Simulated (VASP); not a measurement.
```xyz
4
Lattice="3.5018 0.0000 0.0000 0.0000 3.5059 0.0000 0.0000 0.0000 3.6197" Properties=species:S:1:pos:R:3 pbc="T T T"
Al     0.0000     0.0000     0.0000
Ni     0.0000     1.7529     1.8098
Ni     1.7509     0.0000     1.8098
Ni     1.8320     1.7529     0.0000
```
Starting moments (μB, in the order of the record's atoms Al Ni Ni Ni): 0.0 0.5 0.5 0.5.

The base run (VASP): PBE GGA, plane waves, VASP's PBE PAW potentials (set 64). Run with 400 eV cut-off, 8×8×8 Γ-centred mesh, first-order Methfessel-Paxton smearing of 0.10 eV, potentials Al Ni.

One setting is varied; ΔE counts from the base run. The base run took about 60 core-seconds. The timings are rough (shared machines, no repeats); factors under 2 mean little.

Pressures at a finite cut-off, here 400 eV, hold a Pulay part, which wasn't tested here.

```json
[
 {"setting": "KPOINTS 2×2×2 Monkhorst-Pack mesh", "cost over the base run": "about 1/7", "electronic steps": "16", "ΔE (meV/atom)": "199.5", "pressure (GPa)": "6.57"},
 {"setting": "KPOINTS 7×7×7 Monkhorst-Pack mesh", "cost over the base run": "within a factor of 2", "electronic steps": "16", "ΔE (meV/atom)": "-0.8", "pressure (GPa)": "4.03"},
 {"setting": "KPOINTS 9×9×9 Monkhorst-Pack mesh", "cost over the base run": "within a factor of 2", "electronic steps": "17", "ΔE (meV/atom)": "-0.6", "pressure (GPa)": "3.95"},
 {"setting": "KPOINTS 10×10×10 Monkhorst-Pack mesh", "cost over the base run": "within a factor of 2", "electronic steps": "16", "ΔE (meV/atom)": "-0.6", "pressure (GPa)": "4.08"},
 {"setting": "base run", "cost over the base run": "reference", "electronic steps": "16", "ΔE (meV/atom)": "0.0", "pressure (GPa)": "4.09"}
]
```

Left out are runs that failed, have no time on record or changed the cell.

The compound is Ni3Al in the L1_2 structure. The cell was not relaxed at this level, it is distorted from the ideal structure.
